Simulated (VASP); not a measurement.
Calculation: r2SCAN meta-GGA, VASP's PBE PAW potentials (set 64) (plane waves; VASP).

Input for VASP

**POSCAR**
```
ZrS2
1
    1.8451161818    -3.1958349955    -0.0000000000
    1.8451161818     3.1958349955     0.0000000000
    0.0000000000    -0.0000000000     6.0651069952
Zr S
1 2
Direct
  0.0000000000   0.0000000000   0.0000000000
  0.3333330000   0.6666670000   0.2370798999
  0.6666670000   0.3333330000   0.7629201001
```

**KPOINTS**
```
Automatic mesh
0
Gamma
6 6 4
0 0 0
```

**INCAR**
```
SYSTEM = ZrS2
PREC = Accurate
ENCUT = 520
EDIFF = 1E-6
NELM = 100
ALGO = Normal
LREAL = .FALSE.
LASPH = .TRUE.
ISMEAR = 0
SIGMA = 0.05
METAGGA = R2SCAN
LMIXTAU = .TRUE.
LMAXMIX = 4
LWAVE = .FALSE.
LCHARG = .FALSE.
IBRION = 2
ISIF = 3
NSW = 60
EDIFFG = -0.02
```

POTCAR, in this order: Zr_sv S (PBE.64 set). Program: vasp_std.

Output of the run:

OSZICAR:
```
       N       E                     dE             d eps       ncg     rms          rms(c)
DAV:   1     0.150554367885E+03    0.15055E+03   -0.12224E+04   768   0.140E+03
DAV:   2    -0.429054150474E+02   -0.19346E+03   -0.19010E+03  1016   0.318E+02
DAV:   3    -0.541510988328E+02   -0.11246E+02   -0.11223E+02  1416   0.715E+01
DAV:   4    -0.543570371462E+02   -0.20594E+00   -0.20585E+00  1016   0.987E+00
DAV:   5    -0.543694915722E+02   -0.12454E-01   -0.12454E-01  1296   0.149E+00    0.180E+01
DAV:   6    -0.466043954610E+02    0.77651E+01   -0.96103E+00  1040   0.228E+01    0.885E+00
DAV:   7    -0.432157358109E+02    0.33887E+01   -0.20447E+00   888   0.108E+01    0.285E+00
DAV:   8    -0.436387460127E+02   -0.42301E+00   -0.23119E+00  1008   0.104E+01    0.313E+00
DAV:   9    -0.444245916809E+02   -0.78585E+00   -0.20763E-01   784   0.450E+00    0.158E+00
DAV:  10    -0.441428563299E+02    0.28174E+00   -0.53585E-01   840   0.654E+00    0.647E-01
DAV:  11    -0.441486193323E+02   -0.57630E-02   -0.18988E-02  1016   0.127E+00    0.320E-01
DAV:  12    -0.441439203721E+02    0.46990E-02   -0.60352E-03  1112   0.562E-01    0.303E-01
DAV:  13    -0.441544368707E+02   -0.10516E-01   -0.91332E-03   784   0.979E-01    0.101E-01
DAV:  14    -0.441552237000E+02   -0.78683E-03   -0.23623E-03   792   0.548E-01    0.671E-02
DAV:  15    -0.441553809894E+02   -0.15729E-03   -0.11632E-03   832   0.419E-01    0.336E-02
DAV:  16    -0.441558767045E+02   -0.49572E-03   -0.73931E-04   856   0.280E-01    0.312E-02
DAV:  17    -0.441559947383E+02   -0.11803E-03   -0.61247E-05   920   0.820E-02    0.115E-02
DAV:  18    -0.441559616357E+02    0.33103E-04   -0.18761E-05  1016   0.316E-02    0.472E-03
DAV:  19    -0.441559577355E+02    0.39003E-05   -0.21817E-06   672   0.166E-02    0.300E-03
DAV:  20    -0.441559435527E+02    0.14183E-04   -0.81055E-07   520   0.109E-02    0.142E-03
DAV:  21    -0.441559443082E+02   -0.75547E-06   -0.11232E-07   480   0.383E-03
   1 F= -.44155944E+02 E0= -.44155944E+02  d E =-.441559E+02
       N       E                     dE             d eps       ncg     rms          rms(c)
DAV:   1    -0.441559866530E+02   -0.43100E-04   -0.28316E-03   784   0.409E-01    0.295E-02
DAV:   2    -0.441559695863E+02    0.17067E-04   -0.15958E-04   944   0.793E-02    0.159E-02
DAV:   3    -0.441559806335E+02   -0.11047E-04   -0.97442E-06  1016   0.279E-02    0.118E-02
DAV:   4    -0.441559756491E+02    0.49845E-05   -0.13488E-06   592   0.113E-02    0.579E-03
DAV:   5    -0.441559807967E+02   -0.51476E-05   -0.11534E-06   472   0.100E-02    0.142E-03
DAV:   6    -0.441559736017E+02    0.71950E-05   -0.41292E-07   432   0.695E-03    0.607E-04
DAV:   7    -0.441559795150E+02   -0.59133E-05   -0.16195E-07   456   0.406E-03    0.242E-04
DAV:   8    -0.441559756376E+02    0.38774E-05   -0.64142E-08   448   0.257E-03    0.222E-04
DAV:   9    -0.441559777360E+02   -0.20984E-05   -0.18702E-08   456   0.125E-03    0.141E-04
DAV:  10    -0.441559773146E+02    0.42144E-06   -0.54993E-09   448   0.629E-04
   2 F= -.44155977E+02 E0= -.44155977E+02  d E =-.330064E-04
```

**OUTCAR**
```
------------------------ aborting loop because EDIFF is reached ----------------------------------------
  FORCE on cell =-STRESS in cart. coord.  units (eV):
  Direction    XX          YY          ZZ          XY          YZ          ZX
  --------------------------------------------------------------------------------------
  Total        0.0216281      0.0216281      0.0161829      0.0000000      0.0000000     -0.0000000
  in kB        0.4844280      0.4844280      0.3624673      0.0000000      0.0000000     -0.0000000
  external PRESSURE =       0.4437744 kB  Pullay stress =       0.0000000 kB
  volume of cell :       71.53
      direct lattice vectors                 reciprocal lattice vectors
     1.845494333 -3.196489973  0.000000000     0.270930119 -0.156421576  0.000000000
     1.845494333  3.196489973 -0.000000000     0.270930119  0.156421576 -0.000000000
    -0.000000000  0.000000000  6.062936599     0.000000000  0.000000000  0.164936575
 POSITION                                       TOTAL-FORCE (eV/Angst)
 -----------------------------------------------------------------------------------
      0.00000      0.00000      0.00000        -0.000000      0.000000      0.000000
      1.84549      1.06550      1.43642        -0.000000     -0.000000     -0.006906
      1.84549     -1.06550      4.62652         0.000000      0.000000      0.006906
 -----------------------------------------------------------------------------------
    total drift:                                0.000000     -0.000000      0.000000
  FREE ENERGIE OF THE ION-ELECTRON SYSTEM (eV)
  ---------------------------------------------------
  free  energy   TOTEN  =       -44.1559773146 eV

  energy  without entropy=      -44.1559773146  energy(sigma->0) =      -44.15597731

 reached required accuracy - stopping structural energy minimisation
```
(Selected blocks of OUTCAR.)

**CONTCAR**
```
ZrS2
   1.00000000000000
     1.8454943332448899   -3.1964899730294953    0.0000000000000000
     1.8454943332448899    3.1964899730294953   -0.0000000000000000
    -0.0000000000000000    0.0000000000000000    6.0629365986601105
  Zr              S
     1     2
Direct
     0.0000000000000000    0.0000000000000000    0.0000000000000000
     0.3333330000000032    0.6666669999999968    0.2369177327261325
     0.6666669999999968    0.3333330000000032    0.7630822672738675
```

File OUTCAR:
```
 val. band max:        3.8115496245   @ k =   0.1667  -0.0000   0.0000

 cond. band min:       5.2030310701   @ k =   0.5000  -0.0000   0.5000


 Fermi energy:         4.0506125181

 k-point     1 :       0.0000    0.0000    0.0000
  band No.  band energies     occupation
      1     -46.7923      2.00000
      2     -24.1437      2.00000
      3     -23.9903      2.00000
      4     -23.9903      2.00000
      5      -9.2471      2.00000
      6      -7.8071      2.00000
      7      -0.4162      2.00000
      8       0.9763      2.00000
      9       0.9764      2.00000
     10       3.7534      2.00000
     11       3.7535      2.00000
     12       3.7933      2.00000
     13       5.7676      0.00000
     14       5.7676      0.00000
     15       6.6653      0.00000
     16       9.2223      0.00000

 k-point     2 :       0.1667   -0.0000    0.0000
  band No.  band energies     occupation
      1     -46.7877      2.00000
      2     -24.1293      2.00000
      3     -24.0556      2.00000
      4     -24.0042      2.00000
      5      -8.9713      2.00000
      6      -7.8789      2.00000
      7      -0.0494      2.00000
      8       0.7630      2.00000
      9       1.1315      2.00000
     10       2.3591      2.00000
     11       3.1847      2.00000
     12       3.8115      2.00000
     13       5.8330      0.00000
     14       6.4796      0.00000
     15       6.9463      0.00000
     16       8.8169      0.00000

 k-point     3 :       0.3333   -0.0000    0.0000
  band No.  band energies     occupation
      1     -46.7785      2.00000
      2     -24.1844      2.00000
      3     -24.0989      2.00000
      4     -24.0318      2.00000
      5      -8.4155      2.00000
      6      -7.9639      2.00000
      7       0.1968      2.00000
      8       0.8897      2.00000
      9       1.0349      2.00000
     10       1.3196      2.00000
     11       2.6891      2.00000
     12       2.9601      2.00000
     13       5.5269      0.00000
...
```

The compound is ZrS2 in the 1T layered structure. This run relaxes it. Symmetry was kept, so distortions that lower it aren't found. The start is the result of an earlier pass.
